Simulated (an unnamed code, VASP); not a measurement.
# Cross-check of LiNb (LiNb in the B2 ordering) between VASP and the unnamed code, part 2 of 2

Aim: how closely do two programs agree when they are given the same cell, functional and k mesh? The cell is generated by rule, not measured, and may not be a known phase. The cell is taken from a series of runs on this material, whose earlier steps may have relaxed, scaled, displaced or heated it; both programs get it as it stands.

VASP 6.6.1 and the unnamed code.

So far: Starting point; VASP: zone-centre phonons, PBEsol.

The structure was built from a prototype and need not be the compound's stable phase.

## Step 3: unnamed code: zone-centre phonons, PBEsol

Level of this step: the unnamed code beside VASP: Kohn-Sham DFT, plane waves, PBEsol (unnamed code).

The unnamed code runs on its default PAW (the set named soft_2) files.

The same cell, functional, mesh and smearing now go to the unnamed code, which takes its cutoff from its data sets.

input.yaml

```yaml
crystal:
  lattice:
    - [3.0942070234, 0.0, 0.0]
    - [0.0, 3.0942070234, 0.0]
    - [0.0, 0.0, 3.0942070234]
  atoms:
    - { symbol: Li, position: [0.0, 0.0, 0.0] }
    - { symbol: Nb, position: [0.5, 0.5, 0.5] }
kpoints:
  mp_grid: { grid: [6, 6, 6] }
hamiltonian:
  xc: pbesol
scf:
  occupations: { method: methfessel_paxton, width: 0.2 }
output:
  eigenvalues: true
phonons:
  method: dfpt
  qmesh: [2, 2, 2]
  temperatures: { t_max: 1000, t_step: 50 }
  qpath:
    path:
      - [[0.0, 0.0, 0.0], [0.0, 0.5, 0.0], [0.5, 0.5, 0.0], [0.0, 0.0, 0.0], [0.5, 0.5, 0.5], [0.0, 0.5, 0.0]]
      - [[0.5, 0.5, 0.5], [0.5, 0.5, 0.0]]
    npoints: 10
```

The run is started by

```bash
$ dft run input.yaml --threads 4 --pin off --max-ram 8192MiB --backend cpu --events-out ev --progress --plain --runs-dir out
```

Numbers of over 12 decimals in the logs are rounded to 6 here.

What it wrote:

```text
Engine: dft, x86_64-unknown-linux-gnu
Pseudopotentials: kind: paw
Pseudopotential: Li, paw, valence charge 3, recommended cutoff 420 eV (normal), Li.paw
Pseudopotential: Nb, paw, valence charge 13, recommended cutoff 420 eV (normal), Nb.paw
Functional definition: PBEsol
  exchange = pbesol_x
  correlation = pbesol_c
Crystal: 2 atoms, lattice volume = 29.624 Å³
Basis set: ecut = 420 eV, 587 PW (Γ), exchange–correlation on 48×48×48 points (8 copies of the dense FFT grid, shifted against one another)
Bands: 12, of which v1, the nominal top of the filled ones, is band 8 counted from 1 (7 counted from 0)
Symmetry: 48 space group operations
k-points: 20 of 216
Non-local potential: Li, projectors of the file, l = 0: 3, l = 1: 2, l = 2: 1
Non-local potential: Nb, projectors of the file, l = 0: 3, l = 1: 2, l = 2: 2, l = 3: 1
PAW form: soft (Blöchl's): semilocal exchange-correlation on the pseudo side does not see the compensation charge
PAW frozen core: Nb, regenerated for the run's functional, and the local potential with it (the file was generated under x = pbe(κ = 0.804, μ = 0.219515), c = pbe(β = 0.066725))
PAW one-centre angular grid: Li, 110 points (default); XC on 64 Gauss nodes
PAW one-centre angular grid: Nb, 590 points (default); XC on 64 Gauss nodes
Initial density: superposition of atomic densities (neutral atoms: chi_scale 0, normalization atom), corrected by the library's trained network
Initial wavefunctions: pseudopotential atomic-orbital guess
Functional: x = pbesol(κ = 0.804, μ = 0.123457), c = pbesol(β = 0.046)
SCF iter   1: F=—  HF=-4697.123014 eV  |F-HF|=—  |Δ(HF+E_count)|=         —  Δρ=5.92e-3  dr2=7.48e-3  ethr=1.77e-3  ⟨swp⟩=5.0  Hψ=1199  notcnv=0
preconditioner: auto → none  [insulator: Δε(μ)=0.265 eV  Ē_g=4.518 eV  σ=0.200 eV  W_gap=0.64  n_scr=6 (ndim 8)  ℏωp=16.7 eV  f_vac=0.000  D(μ)=1.45/eV (n_scr^D=18)  ε∞_Penn≈14.7]
SCF iter   2: F=—  HF=-4697.120740 eV  |F-HF|=—  |Δ(HF+E_count)|=   2.27e-3  S|Δr|=    0.00e0  Δρ=2.59e-3  dr2=1.12e-3  ethr=4.68e-5  ⟨swp⟩=2.6  Hψ=534  notcnv=0
SCF iter   3: F=—  HF=-4697.120421 eV  |F-HF|=—  |Δ(HF+E_count)|=   3.19e-4  S|Δr|=    0.00e0  Δρ=1.20e-3  dr2=2.10e-4  ethr=7.01e-6  ⟨swp⟩=2.1  Hψ=384  notcnv=0
SCF iter   4: F=—  HF=-4697.120378 eV  |F-HF|=—  |Δ(HF+E_count)|=   4.30e-5  S|Δr|=    0.00e0  Δρ=1.01e-4  dr2=1.06e-6  ethr=1.31e-6  ⟨swp⟩=2.1  Hψ=361  notcnv=0
SCF iter   5: F=—  HF=-4697.120377 eV  |F-HF|=—  |Δ(HF+E_count)|=   1.10e-6  S|Δr|=    0.00e0  Δρ=1.44e-5  dr2=3.32e-8  ethr=6.64e-9  ⟨swp⟩=2.0  Hψ=332  notcnv=0
SCF iter   6: F=—  HF=-4697.120377 eV  |F-HF|=—  |Δ(HF+E_count)|=   4.03e-9  S|Δr|=    0.00e0  Δρ=2.31e-6  dr2=2.94e-10  ethr=2.08e-10  ⟨swp⟩=2.8  Hψ=379  notcnv=0
SCF iter   7: F=-4697.120377 eV  HF=-4697.120377 eV  |F-HF|=2.73e-12  |Δ(HF+E_count)|=  1.45e-10  S|Δr|=    0.00e0  Δρ=1.42e-7  dr2=1.87e-12  ethr=1.00e-12  ⟨swp⟩=5.3  Hψ=911  notcnv=0
SCF 1 converged in 7 iterations: F = -4697.120377 eV  dr2 = 1.87e-12
  greatest PAW one-centre occupation: 1.000 electrons in one spin orbital (limit 2), on the Li atom at site 0 (counted from 0), in its partial waves of l = 0
Initial density: read from a saved state, or passed on in memory by an earlier SCF of this step, an earlier step, the calling program or the single point that the run made first
iter 1 solved again at ethr=4.34e-8 eV; its pass at ethr=3.10e-3 eV (dr2=6.95e-6 eV) is discarded
SCF iter   1: F=—  HF=-4697.120377 eV  |F-HF|=—  |Δ(HF+E_count)|=         —  Δρ=3.08e-7  dr2=4.01e-11  ethr=4.34e-8  ⟨swp⟩=3.0  Hψ=1945  notcnv=0
eigensolver tolerance schedule: the retry pair's looser diagonalisation over-reported the residual by 173128.87 of it (diagonalisation noise at an unbounded share of the residual, at the tolerance the schedule requests for it); recorded, not acted on — ethr = c·dr2/N_el stays at c = 1.0e-1
preconditioner: auto → none  [insulator: Δε(μ)=0.249 eV  Ē_g=4.502 eV  σ=0.200 eV  W_gap=0.69  n_scr=6 (ndim 8)  ℏωp=16.7 eV  f_vac=0.000  D(μ)=1.50/eV (n_scr^D=18)  ε∞_Penn≈14.8]
SCF iter   2: F=—  HF=-4697.120377 eV  |F-HF|=—  |Δ(HF+E_count)|=   3.58e-7  S|Δr|=    0.00e0  Δρ=3.39e-7  dr2=5.12e-11  ethr=1.00e-12  ⟨swp⟩=2.9  Hψ=474  notcnv=0
SCF iter   3: F=-4697.120377 eV  HF=-4697.120377 eV  |F-HF|=5.46e-12  |Δ(HF+E_count)|=  1.36e-11  S|Δr|=    0.00e0  Δρ=1.53e-7  dr2=7.53e-12  ethr=1.00e-12  ⟨swp⟩=1.0  Hψ=560  notcnv=0
SCF 2 converged in 3 iterations: F = -4697.120377 eV  dr2 = 7.53e-12
phonons: the bands overlap, so this run is a metal and interpolates without the dipole-dipole term. If the crystal is really an insulator or semiconductor, its LO-TO splitting is missing
NSCF: frozen V_eff on 20 k-points
NSCF: frozen V_eff on 40 k-points
DFPT response loops at q = (0, 0, 0) (fractional): preconditioner auto → Kerker (q_TF=auto, 2.462 Å⁻¹) (partly filled bands, converged f_vac=0.000); β = 1.00, the filter's whole step (`scf.mixing.beta` (0.50) is not read by the response loops under this deck's `scf.mixing.preconditioner`; to damp them name `kerker` or `kerker_dos`, under which they read `scf.mixing.beta`, and type it under 1.00, their step now; both keys bind the ground state too); Broyden in place of MSR1
NSCF: frozen V_eff on 128 k-points
DFPT response loops at q = (0, 0, -0.5) (fractional): mixed as the last ones told, above
NSCF: frozen V_eff on 128 k-points
DFPT response loops at q = (0, -0.5, -0.5) (fractional): mixed as the last ones told, above
NSCF: frozen V_eff on 80 k-points
DFPT response loops at q = (-0.5, -0.5, -0.5) (fractional): mixed as the last ones told, above
SCF converged after 7 iterations
Stability not checked: this state was not tested for a lower state beside it, because cold or Methfessel-Paxton smearing, or corrected tetrahedra, fill the levels in a way that the test cannot read (fill_not_monotonic; see scf.lower_state_search)
Free energy (F): -4697.120377 eV
Harris-Foulkes:  -4697.120377 eV  (|F-HF|=2.73e-12)
Internal energy: -4697.119472 eV  (E = F + TS)
E sigma→0 (E₀):  -4697.120151 eV
Entropy (-TS):   -0.000905 eV (-0.452 meV/atom)
Fermi energy:    12.034447 eV
--- Per-component energies (eV) ---
  E_band       = -200.966678
  E_kinetic    = 415.762238
  E_local      = -960.002695  (includes V_loc(G=0)·N_el)
  E_nonlocal   = 89.629599
  E_hartree    = 299.433141
  E_xc         = -183.945836
  E_vxc        = -224.767035  (∫ρ·V_xc dr)
  E_paw        = -3037.475642  (= ΣΔE_a)
  E_vpaw       = -120.455088  (= ΣTr[D̂ρ^β])
  E_aug_tail   = 0.000018  (compensation charges beyond the density's cutoff)
  E_ewald      = -1320.709005
  E_core_change = 0.188709  (= ΣΔE_core)
  E_smearing   = -0.000905  (= −TS)
  E_closure    = -0.000000  (closes the sum)
  Σ components = -4697.120377   (vs F -4697.120377, Δ=0.00e0)
--- Band table (eV; the first three rows and the last of 20) ---
  k-point 0: bands = [... 4 lower, -18.6423, 6.7215, 9.9649, 9.9649, 14.8788, 14.8788, 14.8788, 19.6909]
  k-point 1: bands = [... 4 lower, -18.6317, 7.1391, 10.1217, 10.3259, 14.0826, 14.0826, 14.9354, 18.7476]
  k-point 2: bands = [... 4 lower, -18.6104, 7.9074, 10.4659, 11.2600, 12.9838, 12.9838, 15.0516, 17.5226]
  k-point 19: bands = [... 4 lower, -18.9913, 9.2944, 9.2944, 9.2944, 16.5160, 16.5160, 18.7743, 18.7743]
--- Phonons (Γ-DFPT): 2 representative perturbations + reference (Σ response iterations 6) ---
  ASR residual: 3.316e-5 → 0.000e0 eV/Å²; symmetrization residual: 6.935e-7 eV/Å²
  ASR residual per site (eV/Å²): 7.94e-6 3.32e-5
  Γ frequencies (cm⁻¹): 0.00 0.00 0.00 481.71 481.71 481.71
--- Phonons (arbitrary-q DFPT): 4 irreducible q on the 2×2×2 mesh ---
  q = [0.0000, 0.0000, 0.0000] (star 1, of the zone-centre solve; hermiticity 2.52e-7, symmetrization 2.66e-13): -0.00 -0.00 0.00 481.71 481.71 481.71
  q = [0.0000, 0.0000, -0.5000] (star 3, 4 solved perturbations in 208 linear systems a pass and spin channel, the states on 64 of 216 k-point pairs; hermiticity 5.43e-14, symmetrization 1.56e-13): 117.26 117.26 152.26 452.21 452.21 471.80
  q = [0.0000, -0.5000, -0.5000] (star 3, 4 solved perturbations in 208 linear systems a pass and spin channel, the states on 64 of 216 k-point pairs; hermiticity 4.27e-7, symmetrization 1.46e-14): -83.30 63.05 63.05 468.44 468.44 486.10
  q = [-0.5000, -0.5000, -0.5000] (star 1, 2 solved perturbations on 40 of 216 k-point pairs; hermiticity 1.27e-13, symmetrization 2.92e-13): 152.47 152.47 152.47 464.09 464.09 464.09
  sum rule: each row above includes the acoustic sum rule's correction from the zone centre's row sums; it moved no ω² by more than (0.56 cm⁻¹)²
  mesh force constants: q→R imaginary residual 3.18e-17; ASR residual 3.316e-5 → 0.000e0 eV/Å²; symmetrization residual 1.887e-15 eV/Å²
  interpolated dispersion: 62 rows × 6 modes
  density of states and harmonic sums: on the 20×20×20 q-mesh, interpolated from the force constants of a 2×2×2 supercell (no non-analytic term)
  largest difference from the sums on the solved wave vectors: F 1.50e-1 eV, S 2.07e-4 and C_V 5.80e-5 eV/K
  zero-point energy: 0.104038 eV/cell   skipped modes (ω ≤ 0): 33, of them read as no rigid motion or as one in doubt: 30 (8.813e-2 modes/cell left out, lowest -83.30 cm⁻¹)   left out of the sums: 1.48e-2 of the cell's modes: C_V's classical limit lies that fraction below 3 k_B per atom; for a crystal, a wire or a layer, F and S can be off by more, and a phonons.interpolated_qmesh denser along its periods is the remedy for the sampling
```

Wall time 5.4 s (4 threads of Intel Xeon Platinum 8488C (Sapphire Rapids), shared host); peak memory 0.5 GiB.

Reading the cycles: dr2 is the Hartree energy of the density residual (eV), the measure of convergence; HF is the Harris–Foulkes estimate of the energy, which meets the free energy F at convergence.

## Step 4: Comparison

Known differences besides the potentials themselves: VASP's run holds the zone centre alone; the cutoff is 420 eV in the unnamed code and 750 eV in VASP; the unnamed code makes its cores anew for this functional, VASP keeps those of its PBE data sets. Total energies have different zeros and are not compared.

Both answers:

| quantity | unnamed code | VASP | difference |
| --- | --- | --- | --- |
| optical mode 1 to 3 (cm⁻¹) | 481.7 | 488.7 | -1.42 % |

Modes are paired by rising frequency, not by their patterns, so a pair may set unlike modes beside each other; they are those without the splitting of longitudinal modes.

## Step 5: Outcome

| Property | Result |
| --- | --- |
| r.m.s. difference of the optical zone-centre modes, each program's sorted by frequency (zone-centre phonons, PBEsol) | 7.0 cm⁻¹ |
| difference in optical mode 1 to 3 (zone-centre phonons, PBEsol) | -1.4 % |

The r.m.s. difference of the optical zone-centre modes, each program's sorted by frequency is 7.0 cm⁻¹ (zone-centre phonons, PBEsol). Among the rows given in per cent, the largest difference of the zone-centre phonons, PBEsol pair is in optical mode 1 to 3, -1.4 %. What causes the difference of the zone-centre phonons, PBEsol pair stays open here. How closely two codes agree says nothing of how well the functional describes the real material.

[Lines on the potential files, build, host, timing and source positions are cut from VASP's logs without a mark.]

[Logs are printed without paths, hosts, clocks, repeated set-up lines and the standing remarks that a program may print on its own settings, such as how far it seeks lower states.]

[Hosts, paths, dates, database ids (printed as entryN), source tags and the programs' standing remarks are cut or masked in the printed files.]

[VASP runs that did not converge can be left out without a line of their own.]
